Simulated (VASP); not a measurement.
# Rb2ZrO3 (P1) in VASP: single point with PBEsol

Aim: the single point of Rb2ZrO3 with PBEsol.

Everything below comes from runs of VASP 6.6.1. Logs are shortened: lines on timing, memory, paths and dates and some standing lists are left out, and cuts for length are marked.

### Step 1. The cell of the first run

The typed cell holds 6 atoms: a = 4.123 Å, b = 4.118 Å, c = 7.586 Å, α = 105.39°, β = 105.76°, γ = 90.00°.

### Step 2. Single point, PBEsol

Contents of INCAR:

```
SYSTEM = Rb2ZrO3
PREC = Accurate
ENCUT = 600
EDIFF = 1E-6
ISMEAR = -1
SIGMA = 0.05
LREAL = .False.
LASPH = .True.
NELM = 120
ALGO = Normal
ISIF = 2
LWAVE = .False.
LCHARG = .True.
GGA = PS
LELF = .True.
LVHAR = .True.
NBANDS = 33
GGA_COMPAT = .False.
```

Contents of KPOINTS:

```
Automatic mesh
0
Gamma
  4 6 4
  0 0 0
```

Contents of POSCAR:

```
Rb2ZrO3
1.0
    4.0868069499     -0.0044952890     -0.5479328927
   -0.0648518448      4.0850065092     -0.5172678237
   -1.0845864392     -1.1062506053      7.4257886629
Rb Zr O
2 1 3
Direct
   -0.1706285644      0.0838425291      0.0853579991
    0.5391845933     -0.2010540999      0.5047455188
    1.1697382620      0.4270657336      0.7660298197
    0.2035550956      0.9600862876     -0.1663846853
    0.7029751185      0.4597536284      0.8325444032
    0.0342344749      0.2943911224      0.4948272058
```

Potentials or basis: VASP PAW PBE potentials, release 64 (Rb_sv, Zr_sv, O).

Command:

```bash
> cat potpaw_PBE.64/Rb_sv/POTCAR potpaw_PBE.64/Zr_sv/POTCAR potpaw_PBE.64/O/POTCAR > POTCAR
> mpirun -np 1 vasp_std > vasp.out
```

OUTCAR:

```text
SYSTEM = Rb2ZrO3
   PREC = Accurate
   ENCUT = 600
   EDIFF = 1E-6
   ISMEAR = -1
   LREAL = .False.
   LASPH = .True.
   NELM = 120
   ISIF = 2
   GGA = PS

 ion  position               nearest neighbor table
   1  0.829  0.084  0.085-   4 2.71   4 2.72   5 2.72   5 2.72   6 2.87   3 3.67   3 3.67   3 3.68
                             3 3.68   2 4.07   2 4.12   2 4.12   2 4.16   2 4.16   3 4.78   2 5.79
   2  0.539  0.799  0.505-   6 2.91   6 2.91   6 2.92   6 2.92   5 3.09   5 3.09   4 3.09   4 3.09
                             3 3.44   3 3.44   3 3.44   3 3.44   1 4.07   1 4.12   1 4.12   1 4.16
   3  0.170  0.427  0.766-   6 1.90   4 2.11   4 2.11   5 2.11   5 2.11   2 3.44   2 3.44   2 3.44
                             2 3.44   1 3.67   1 3.67   1 3.68   1 3.68   1 4.78
   4  0.204  0.960  0.834-   3 2.11   3 2.11   1 2.71   1 2.72   2 3.09   2 3.09
   5  0.703  0.460  0.833-   3 2.11   3 2.11   1 2.72   1 2.72   2 3.09   2 3.09
   6  0.034  0.294  0.495-   3 1.90   1 2.87   2 2.91   2 2.91   2 2.92   2 2.92

  LATTYP: Found a triclinic cell.
 ALAT       =     4.1181367077
 B/A-ratio  =     1.4151125568
 C/A-ratio  =     2.7283689484
 COS(alpha) =     0.0018349328
 COS(beta)  =     0.5538800183
 COS(gamma) =     0.7066564111

  Lattice vectors:

 A1 = (  -0.0648518448,   4.0850065092,  -0.5172678237)
 A2 = (  -4.1516587947,   4.0895017982,   0.0306650690)
 A3 = (   6.9593237710,   7.0547718351,   5.2953872301)

Analysis of symmetry for initial positions (statically):
=====================================================================
 Subroutine PRICEL returns:
 Original cell was already a primitive cell.

 Routine SETGRP: Setting up the symmetry group for a
 triclinic supercell.

 Subroutine GETGRP returns: Found  1 space group operations
 (whereof  1 operations were pure point group operations)
 out of a pool of  2 trial point group operations.

The static configuration has the point symmetry C_1 .

Analysis of symmetry for dynamics (positions and initial velocities):
=====================================================================
 Subroutine PRICEL returns:
 Original cell was already a primitive cell.

 Routine SETGRP: Setting up the symmetry group for a
 triclinic supercell.

 Subroutine GETGRP returns: Found  1 space group operations
 (whereof  1 operations were pure point group operations)
 out of a pool of  2 trial point group operations.

The dynamic configuration has the point symmetry C_1 .

 Subroutine INISYM returns: Found  1 space group operations
 (whereof  1 operations are pure point group operations),
 and found     1 'primitive' translations

----------------------------------------------------------------------------------------

                                     Primitive cell

  volume of cell :     119.1606

  direct lattice vectors                    reciprocal lattice vectors
     4.086806950 -0.004495289 -0.547932893     0.249765178  0.008749518  0.037783338
    -0.064851845  4.085006509 -0.517267824     0.005366977  0.249692310  0.037981584
    -1.084586439 -1.106250605  7.425788663     0.018803487  0.018038750  0.140099514

  length of vectors
     4.123377464  4.118136708  7.585674354     0.252758341  0.252621564  0.142502076

  position of ions in fractional coordinates (direct lattice)
     0.829371436  0.083842529  0.085357999
     0.539184593  0.798945900  0.504745519
     0.169738262  0.427065734  0.766029820
     0.203555096  0.960086288  0.833615315
     0.702975118  0.459753628  0.832544403
     0.034234475  0.294391122  0.494827206

  ion indices of the primitive-cell ions
   primitive index   ion index
                 1           1
                 2           2
                 3           3
                 4           4
                 5           5
                 6           6

----------------------------------------------------------------------------------------

 KPOINTS: Automatic mesh

Automatic generation of k-mesh.
 Grid dimensions read from file:
 generate k-points for:    4    6    4

 Generating k-lattice:

  Cartesian coordinates                     Fractional coordinates (reciprocal lattice)
     0.062441295  0.002187379  0.009445835     0.250000000 -0.000000000  0.000000000
     0.000894496  0.041615385  0.006330264     0.000000000  0.166666667  0.000000000
     0.004700872  0.004509688  0.035024879     0.000000000  0.000000000  0.250000000

  Length of vectors
     0.063189585  0.042103594  0.035625519

  Shift w.r.t. Gamma in fractional coordinates (k-lattice)
     0.000000000  0.000000000  0.000000000

 Subroutine IBZKPT returns following result:
 ===========================================

 Found     52 irreducible k-points:

 Following reciprocal coordinates:
            Coordinates               Weight
  0.000000  0.000000  0.000000      1.000000
  0.250000  0.000000 -0.000000      2.000000
  0.500000  0.000000 -0.000000      1.000000
 -0.000000  0.166667 -0.000000      2.000000
  0.250000  0.166667 -0.000000      2.000000
  0.500000  0.166667  0.000000      2.000000
[... 16 lines left out ...]
 -0.000000  0.333333  0.250000      2.000000
  0.250000  0.333333  0.250000      2.000000
 [... further k-points ...]
   k-points           NKPTS =     52   k-points in BZ     NKDIM =     52   number of bands    NBANDS=     33
   number of dos      NEDOS =    301   number of ions     NIONS =      6
   total plane-waves  NPLWV =  82944
   dimension x,y,z NGX =    36 NGY =   36 NGZ =   64
   dimension x,y,z NGXF=    72 NGYF=   72 NGZF=  128
   ions per type =               2   1   3
   NGX,Y,Z   is equivalent  to a cutoff of  14.51, 14.53, 14.03 a.u.
   NGXF,Y,Z  is equivalent  to a cutoff of  29.03, 29.07, 28.05 a.u.
 SYSTEM =  Rb2ZrO3
   PREC   = accura    normal or accurate (medium, high low for compatibility)
   ISTART =      0    job   : 0-new  1-cont  2-samecut
   ICHARG =      2    charge: 1-file 2-atom 10-const
   ISPIN  =      1    spin polarized calculation?
   LNONCOLLINEAR =      F non collinear calculations
   LSORBIT =      F    spin-orbit coupling
   LASPH  =      T    aspherical Exc in radial PAW
   ENCUT  =  600.0 eV  44.10 Ry    6.64 a.u.   8.24  8.22 15.15*2*pi/ulx,y,z
   NELM   =    120;   NELMIN=  2; NELMDL= -5     # of ELM steps
   EDIFF  = 0.1E-05   stopping-criterion for ELM
   LREAL  =      F    real-space projection
   EDIFFG = 0.1E-04   stopping-criterion for IOM
   NSW    =      0    number of steps for IOM
   IBRION =     -1    ionic relax: 0-MD 1-quasi-New 2-CG
   NFREE  =      0    steps in history (QN), initial steepest desc. (CG)
   ISIF   =      2    stress and relaxation
   ISYM   =      2    0-nonsym 1-usesym 2-fastsym
   POTIM  = 0.5000    time-step for ionic-motion
   TEBEG  =    0.0;   TEEND  =   0.0 temperature during run
   PSTRESS=    0.0 pullay stress
   NELECT =      48.0000    total number of electrons
   NUPDOWN=      -1.0000    fix difference up-down
   EMIN   =  10.00;   EMAX   =-10.00  energy-range for DOS
   EFERMI =   0.00;   METHOD = LEGACY
   ISMEAR =    -1;   SIGMA  =   0.05  broadening in eV -4-tet -1-fermi 0-gaus
   EFERMI_NEDOS =   21; number of points for ismear=-14 and -15
   IALGO  =     38    algorithm
   IMIX   =      4    mixing-type and parameters
     AMIX     =   0.40;   BMIX     =  1.00
     AMIX_MAG =   1.60;   BMIX_MAG =  1.00
  volume/ion in A,a.u.               =      19.86       134.02
  Fermi-wavevector in a.u.,A,eV,Ry     =   1.209050  2.284774 19.889031  1.461803
  Thomas-Fermi vector in A             =   2.344639
   LORBIT       =      0    0 simple, 1 ext, 2 COOP (PROOUT), +10 PAW based schemes
   GGA     = PS    functional components
   LHFCALC =     F    Hartree Fock is set to
   AEXX    =    0.0000 exact exchange contribution
   IVDW    =     0    specifies the selected vdW correction
   LEPSILON=     F    determine dielectric tensor
   LRPA    =     F    only Hartree local field effects (RPA)
 non-spin polarized calculation
  energy-cutoff  :      600.00
  volume of cell :      119.16
 maximum number of plane-waves:      3989
 NGX is ok and might be reduce to    36
   NGX = 17   NGY = 17   NGZ = 31

 number of electron      47.9999998 magnetization

 Free energy of the ion-electron system (eV)
  ---------------------------------------------------
  ext. energy  EPLUGINS =         0.00000000
  ---------------------------------------------------
  free energy    TOTEN  =       -41.25062826 eV

  energy without entropy =      -41.25062826  energy(sigma->0) =      -41.25062826

 E-fermi :   2.9360     XC(G=0):  -9.1236

 val. band max:        1.9196047284   @ k =   0.5000   0.5000   0.2500
 cond. band min:       3.9160499654   @ k =   0.0000   0.0000   0.0000
 fundamental gap:      1.9964452370
 Fermi energy:         2.9360475609

 k-point     1 :       0.0000    0.0000    0.0000
  band No.  band energies     occupation
      1     -45.3243      2.00000
      2     -23.9859      2.00000
      3     -23.7290      2.00000
      4     -23.6043      2.00000
      5     -23.4589      2.00000
      6     -23.4578      2.00000
[... 25 lines left out ...]
     32       9.0482      0.00000
     33       9.8056      0.00000

 k-point     2 :       0.2500    0.0000   -0.0000
  band No.  band energies     occupation
      1     -45.3223      2.00000
      2     -23.9498      2.00000
      3     -23.7693      2.00000
      4     -23.6361      2.00000
      5     -23.5113      2.00000
      6     -23.4554      2.00000
[... 25 lines left out ...]
     32       9.1183      0.00000
     33       9.6887      0.00000

 k-point     3 :       0.5000    0.0000   -0.0000
  band No.  band energies     occupation
      1     -45.3204      2.00000
      2     -23.9042      2.00000
      3     -23.8439      2.00000
      4     -23.6674      2.00000
      5     -23.5346      2.00000
      6     -23.4520      2.00000
[... 25 lines left out ...]
     32       9.3384      0.00000
     33       9.5690      0.00000

 k-point     4 :      -0.0000    0.1667   -0.0000
  band No.  band energies     occupation
      1     -45.3233      2.00000
      2     -23.9685      2.00000
      3     -23.7445      2.00000
      4     -23.6207      2.00000
      5     -23.4902      2.00000
      6     -23.4560      2.00000
[... 25 lines left out ...]
     32       9.1056      0.00000
     33       9.7585      0.00000

 k-point     5 :       0.2500    0.1667   -0.0000
  band No.  band energies     occupation
      1     -45.3214      2.00000
      2     -23.9391      2.00000
      3     -23.7581      2.00000
      4     -23.6423      2.00000
      5     -23.5434      2.00000
      6     -23.4841      2.00000
[... 604 lines left out ...]
 k-point    22 :      -0.2500    0.1667    0.2500
  band No.  band energies     occupation
      1     -45.3214      2.00000
      2     -23.9391      2.00000
      3     -23.7581      2.00000
      4     -23.6423      2.00000
      5     -23.5434      2.00000
      6     -23.4841      2.00000
[... 25 lines left out ...]
     32       9.0105      0.00000
     33       9.3447      0.00000

 k-point    23 :      -0.0000    0.3333    0.2500
  band No.  band energies     occupation
      1     -45.3213      2.00000
      2     -23.9324      2.00000
      3     -23.7975      2.00000
      4     -23.6581      2.00000
      5     -23.5226      2.00000
      6     -23.4526      2.00000
[... 25 lines left out ...]
     32       9.3258      0.00000
     33       9.8154      0.00000

 k-point    24 :       0.2500    0.3333    0.2500
  band No.  band energies     occupation
      1     -45.3194      2.00000
      2     -23.9148      2.00000
      3     -23.7622      2.00000
      4     -23.6552      2.00000
      5     -23.5965      2.00000
      6     -23.5237      2.00000
[... 25 lines left out ...]
     32       9.4824      0.00000
     33       9.5948      0.00000

 [... further k-points ...]

------------------------ aborting loop because EDIFF is reached ----------------------------------------

  FORCE on cell =-STRESS in cart. coord.  units (eV):
  Direction    XX          YY          ZZ          XY          YZ          ZX
  --------------------------------------------------------------------------------------
  -------------------------------------------------------------------------------------
  Total        0.1050285      0.0991240      0.2263074     -0.0008437     -0.0056352      0.0163921
  in kB        1.4121636      1.3327753      3.0428231     -0.0113435     -0.0757682      0.2203999
  external PRESSURE =       1.9292540 kB  Pullay stress =       0.0000000 kB

 VOLUME and BASIS-vectors are now :
 -----------------------------------------------------------------------------
  energy-cutoff  :      600.00
  volume of cell :      119.16
      direct lattice vectors                 reciprocal lattice vectors
     4.086806950 -0.004495289 -0.547932893     0.249765178  0.008749518  0.037783338
    -0.064851845  4.085006509 -0.517267824     0.005366977  0.249692310  0.037981584
    -1.084586439 -1.106250605  7.425788663     0.018803487  0.018038750  0.140099514

 POSITION                                       TOTAL-FORCE (eV/Angst)
 -----------------------------------------------------------------------------------
      3.29147      0.24434      0.13604         0.003357      0.002415      0.027514
      1.60429      2.70290      3.03943        -0.001738     -0.001027     -0.010951
     -0.16483      0.89638      5.37446         0.012888      0.010460      0.092639
     -0.13450      2.99886      5.58209        -0.000881      0.003378     -0.001340
      1.94014      0.95393      5.55930         0.000862     -0.002091     -0.000593
     -0.41586      0.65503      3.50345        -0.014489     -0.013135     -0.107269
 -----------------------------------------------------------------------------------
    total drift:                                0.000303     -0.000177     -0.000167

  FREE ENERGIE OF THE ION-ELECTRON SYSTEM (eV)
  ---------------------------------------------------
  free  energy   TOTEN  =       -41.2506282577 eV

  energy  without entropy=      -41.2506282575  energy(sigma->0) =      -41.25062826
```

Run time: 9.4 min. Hardware: 1 thread of Intel Xeon 8259CL, shared host; peak memory 0.41 GiB.

Results:

| Item | Value |
| --- | --- |
| Free energy | -41.2506 eV |
| Pressure | 0.2 GPa |
| Largest force | 0.109 eV/Å |
| Band gap on the k mesh | 2.00 eV (least direct gap 2.64 eV) |

Forces on the atoms (eV/Å):
```
Rb   0.003  0.002  0.028
Rb  -0.002 -0.001 -0.011
Zr   0.013  0.010  0.093
O   -0.001  0.003 -0.001
O    0.001 -0.002 -0.001
O   -0.014 -0.013 -0.107
```

Caveat: the PAW data sets were made with another functional, which shifts forces and pressure a little.
